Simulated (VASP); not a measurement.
A cell of PbI$_{2}$ (1T layered) near equilibrium:

```xyz
3
Lattice="2.3137 -4.0074 0.0000 2.3137 4.0074 0.0000 0.0000 0.0000 7.2445" Properties=species:S:1:pos:R:3 pbc="T T T"
Pb     0.0000     0.0000     0.0000
I      2.3137     1.3358     1.8634
I      2.3137    -1.3358     5.3811
```

All values below come from r2SCAN meta-GGA, VASP's PBE PAW potentials (set 64) (plane waves; VASP 6.6.1).

Unless said otherwise, spin-orbit coupling is left out, though it shifts the bands of the heavy elements here.

```tsv
run	ΔE (meV/atom)	σxx	σyy	σzz	largest shear component, with its sign (GPa)	largest force (eV/Å)	gap (eV)
as it is	0.0	0.00	0.00	0.04	0.00	0.012	2.73
after one change	5.0	0.59	0.59	0.75	0.00	0.318	2.69
```
Stress is in GPa, positive when the cell is compressed; gaps are those on the k-mesh, and 0.00 means metallic.

### Question
Which change was made?
A) atom 1 (Pb) moved by 0.050 Å along y
B) shear strain γ_yz = +1.5 %
C) uniaxial strain of -0.5 % along y
D) atom 2 (I) moved by -0.100 Å along z

### Answer
D, atom 2 (I) moved by -0.100 Å along z

The compound is PbI2 in the 1T layered structure.
